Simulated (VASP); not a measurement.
Input:

```xyz
2
Lattice="0.0000 3.0961 3.0961 3.0961 0.0000 3.0961 3.0961 3.0961 0.0000" Properties=species:S:1:pos:R:3 pbc="T T T"
Sn     0.0000     0.0000     0.0000
Sn     1.5481     1.5481     1.5481
```

Method: PBEsol GGA, VASP's PBE PAW potentials (set 64) (plane waves; VASP). Run with 500 eV cut-off, 7×7×7 Γ-centred mesh, Gaussian smearing of 0.050 eV, potentials Sn_d.

Energy and stress use the plane-wave basis of the starting cell.

Q: The ions, cell shape and volume at an external pressure of 20.0 GPa are relaxed. What does this cell relax into?

A: 
```xyz
2
Lattice="0.0000 3.0010 3.0010 3.0010 0.0000 3.0010 3.0010 3.0010 0.0000" Properties=species:S:1:pos:R:3 pbc="T T T"
Sn     6.0021     6.0021     6.0021
Sn     1.5005     1.5005     1.5005
```
Space group Fd-3m (227), at a tolerance of 0.03 Å.

Q: How do energy and volume change from the first to the last step?

A: The energy (σ→0) changes by +240.7 meV/atom and the volume by -8.9 %, in 4 ionic steps.

The compound is Sn in the diamond structure, grey tin, stable below 13 °C at ambient pressure. This run relaxes it under an external pressure of 20 GPa, where real tin takes denser, metallic structures, so the diamond cell is hypothetical there. Symmetry was kept, so distortions that lower it aren't found.
